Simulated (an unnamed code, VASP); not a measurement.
## SiSeS: VASP beside the unnamed code

Contents of INCAR:

```
ALGO = Normal
DIPOL = 0.5 0.5 0.500
EDIFF = 1E-6
ENCUT = 520
GGA = PE
IDIPOL = 3
ISIF = 2
ISMEAR = 0
IVDW = 12
LASPH = True
LCHARG = False
LDIPOL = True
LREAL = False
LWAVE = False
NBANDS = 15
NELM = 100
PREC = Accurate
SIGMA = 0.1
```

File KPOINTS:

```
k-points
0
Gamma
  9 9 1
```

Contents of POSCAR:

```
SiSeS
1.0
    2.9118701600      0.0000000000      0.0000000000
   -1.4559350800      2.5217535311      0.0000000000
    0.0000000000      0.0000000000     32.0000000000
Si S Se
1 1 1
Direct
    0.0000000000      0.0000000000      0.5000000000
    0.3333333333      0.6666666667      0.5427144869
    0.3333333333      0.6666666667      0.4572855131
```

Input for the unnamed code:

```yaml
crystal:
  lattice:
    - [2.91187016, 0.0, 0.0]
    - [-1.45593508, 2.5217535311, 0.0]
    - [0.0, 0.0, 32.0]
  atoms:
    - { symbol: Si, position: [0.0, 0.0, 0.5] }
    - { symbol: S, position: [0.3333333333, 0.6666666667, 0.5427144869] }
    - { symbol: Se, position: [0.3333333333, 0.6666666667, 0.4572855131] }
  periodic: [true, true, false]
basis:
  ecutwfc: 420
kpoints:
  mp_grid: { grid: [9, 9, 1] }
hamiltonian:
  xc: pbe
  dispersion: d3bj
scf:
  occupations: { method: gaussian, width: 0.1 }
output:
  forces: true
  stress: true
  eigenvalues: true
```

The cell was built by a generator and needn't be a form met in nature.

Alike in both runs: task single point; functional PBE; dispersion D3(BJ); k mesh 9 × 9 × 1; occupations gaussian, width 0.1 eV; no spin polarisation.

```csv
,VASP,unnamed code
version,VASP 6.6.1,unnamed code
potentials or method,"VASP PAW PBE potentials, release 64 (Si, S, Se)","scalar-relativistic, plane waves, PAW"
plane-wave cutoff (eV),520,420
valence electrons in the cell,16,26
```

|  | VASP | unnamed code | unnamed code less VASP |
| --- | --- | --- | --- |
| gap on the k mesh at the Fermi level (eV) | none | none | - |
| rms of the force components (eV/Å) | 3.257 | 3.225 | -0.0322 |
| work function, face that differs most (eV) | 5.07 | 5.10 | +0.035 |

Atom by atom the forces differ by 0.052 eV/Å (rms over components). A gap of «none» marks a metal or a gap that the smearing closes. With one functional, cell and mesh, what is left measures potentials, basis and numerics. The two sets of potentials don't hold the same shells in valence.
